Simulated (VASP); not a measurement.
Computed with AM05 GGA, VASP's PBE PAW potentials (set 64) (plane waves; VASP).

VASP ran on this input.

**KPOINTS**
```
Automatic mesh
0
Gamma
9 9 9
0 0 0
```

INCAR:
```
! general
SYSTEM   =  HgSe
PREC     =  Accurate
ENCUT    =  520
LREAL    =  F
LASPH    =  T

! electronic loop
EDIFF    =  1E-6
NELM     =  100
ALGO     =  Normal
LMAXMIX  =  6

! smearing
ISMEAR   =  1
SIGMA    =  0.1

! functional
GGA      =  AM

! ions
IBRION   =  2
NSW      =  60
ISIF     =  3
EDIFFG   =  -0.01

! output
LWAVE    =  F
LCHARG   =  F
```

POSCAR:
```
HgSe
1.0
  0.0000000000   3.0835591538   3.0835591538
  3.0835591538   0.0000000000   3.0835591538
  3.0835591538   3.0835591538   0.0000000000
Hg Se
1 1
direct
  0.0000000000   0.0000000000   0.0000000000
  0.2500000000   0.2500000000   0.2500000000
```

POTCAR, in this order: Hg Se (PBE.64 set). Program: vasp_std.

Unless said otherwise, spin-orbit coupling is left out, though it shifts the bands of the heavy elements here.

Question: Predict the energy per atom (σ→0), band gap (on the k-mesh).

Answer: 
```yaml
energy per atom (σ→0): -2.151 eV/atom
band gap (on the k-mesh): none (metal, semimetal or under 0.01 eV)
```

OSZICAR:
```
...
DAV:   7    -0.430432948116E+01    0.11736E-01   -0.12257E-01  1005   0.291E+00    0.258E+00
DAV:   8    -0.430297902820E+01    0.13505E-02   -0.15647E-02   930   0.180E+00    0.211E-01
DAV:   9    -0.430283417770E+01    0.14485E-03   -0.20802E-03  1085   0.719E-01    0.836E-02
DAV:  10    -0.430283975650E+01   -0.55788E-05   -0.18777E-04   945   0.199E-01    0.292E-02
DAV:  11    -0.430286233285E+01   -0.22576E-04   -0.72519E-05   935   0.947E-02    0.173E-02
DAV:  12    -0.430285988883E+01    0.24440E-05   -0.12199E-05  1065   0.552E-02    0.601E-03
DAV:  13    -0.430286045588E+01   -0.56705E-06   -0.21667E-06   909   0.109E-02
   1 F= -.43028605E+01 E0= -.43029557E+01  d E =-.430286E+01
```

The compound is HgSe in the zinc blende structure. It was relaxed first. The start is the result of an earlier pass.
